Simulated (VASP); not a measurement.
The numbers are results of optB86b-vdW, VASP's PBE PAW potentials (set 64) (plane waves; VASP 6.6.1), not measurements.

A VASP calculation is set up with these files.

### POSCAR
```
TiC
1
    0.0000000000     2.1595886170     2.1595886170
    2.1595886170    -0.0000000000     2.1595886170
    2.1595886170     2.1595886170     0.0000000000
Ti C
1 1
Direct
  0.0000000000   0.0000000000   0.0000000000
  0.5000000000   0.5000000000   0.5000000000
```

**INCAR**
```
SYSTEM = TiC
PREC = Accurate; ENCUT = 520; LREAL = .FALSE.
LASPH = .TRUE.; ICHARG = 11
EDIFF = 1E-7; NELM = 100; ALGO = Normal
LMAXMIX = 4
ISMEAR = 0; SIGMA = 0.05
GGA = MK; LUSE_VDW = .TRUE.; AGGAC = 0.0
PARAM1 = 0.1234; PARAM2 = 1.0
LWAVE = .FALSE.; LCHARG = .FALSE.; LORBIT = 11
```

**KPOINTS**
```
k-points along high-symmetry lines
15
Line-mode
Reciprocal
  0.000000   0.000000   0.000000 ! GAMMA
  0.500000   0.000000   0.500000 ! X

  0.500000   0.000000   0.500000 ! X
  0.625000   0.250000   0.625000 ! U

  0.375000   0.375000   0.750000 ! K
  0.000000   0.000000   0.000000 ! GAMMA

  0.000000   0.000000   0.000000 ! GAMMA
  0.500000   0.500000   0.500000 ! L

  0.500000   0.500000   0.500000 ! L
  0.500000   0.250000   0.750000 ! W

  0.500000   0.250000   0.750000 ! W
  0.500000   0.000000   0.500000 ! X
```

POTCAR, in this order: Ti_sv C (PBE.64 set). Program: vasp_std. Read from the step before: CHGCAR.

The resulting files:

OSZICAR:
```
       N       E                     dE             d eps       ncg     rms          rms(c)
DAV:   1     0.121596077840E+03    0.12160E+03   -0.87002E+03  2164   0.163E+03
DAV:   2    -0.393342864696E+01   -0.12553E+03   -0.12003E+03  2272   0.380E+02
DAV:   3    -0.119630499669E+02   -0.80296E+01   -0.75311E+01  3096   0.910E+01
DAV:   4    -0.122120602142E+02   -0.24901E+00   -0.24542E+00  2680   0.147E+01
DAV:   5    -0.122207176262E+02   -0.86574E-02   -0.86482E-02  3076   0.237E+00
DAV:   6    -0.122208504629E+02   -0.13284E-03   -0.13283E-03  2640   0.245E-01
DAV:   7    -0.122208525078E+02   -0.20449E-05   -0.20447E-05  3124   0.264E-02
DAV:   8    -0.122208525341E+02   -0.26317E-07   -0.26668E-07  2056   0.259E-03
   1 F= -.12220853E+02 E0= -.12220119E+02  d E =-.146771E-02
```

### OUTCAR
```
 val. band max:        9.7403261346   @ k =   0.5000   0.0536   0.5536

 cond. band min:       9.7665949575   @ k =   0.0714   0.0000   0.0714



 k-point     1 :       0.0000    0.0000    0.0000
  band No.  band energies     occupation
      1     -46.9720      2.00000
      2     -23.1017      2.00000
      3     -23.1017      2.00000
      4     -23.1017      2.00000
      5      -2.9230      2.00000
      6      10.1178      0.00000
      7      10.1178      0.00000
      8      10.1178      0.00000
      9      11.1181      0.00000
     10      11.1181      0.00000
     11      11.1233      0.00000
     12      11.1464      0.00000

 k-point     2 :       0.0357    0.0000    0.0357
  band No.  band energies     occupation
      1     -46.9707      2.00000
      2     -23.1079      2.00000
      3     -23.1039      2.00000
      4     -23.1039      2.00000
      5      -2.8843      2.00000
      6      10.0005      0.00000
      7      10.0005      0.00000
      8      10.0807      0.00000
      9      10.2413      0.00000
     10      11.1580      0.00000
     11      11.2687      0.00000
     12      11.2687      0.00000

 k-point     3 :       0.0714    0.0000    0.0714
  band No.  band energies     occupation
      1     -46.9670      2.00000
      2     -23.1262      2.00000
      3     -23.1103      2.00000
      4     -23.1103      2.00000
      5      -2.7703      2.00000
      6       9.3618      2.00000
      7       9.7666      0.85219
      8       9.7666      0.85214
      9       9.9731      0.00000
     10      11.1922      0.00000
     11      11.5989      0.00000
     12      11.5989      0.00000

 k-point     4 :       0.1071    0.0000    0.1071
  band No.  band energies     occupation
      1     -46.9609      2.00000
      2     -23.1553      2.00000
      3     -23.1206      2.00000
      4     -23.1206      2.00000
      5      -2.5870      2.00000
      6       8.5200      2.00000
      7       9.5300      2.00000
...
```

The density is held fixed in this step, so its total energy and stress have no physical meaning. TiC is a metal here: the printed band edges are only the levels next to a Fermi level set from the k-points on the path, not the edges of a gap.

The compound is TiC in the rock salt structure. It was relaxed first.
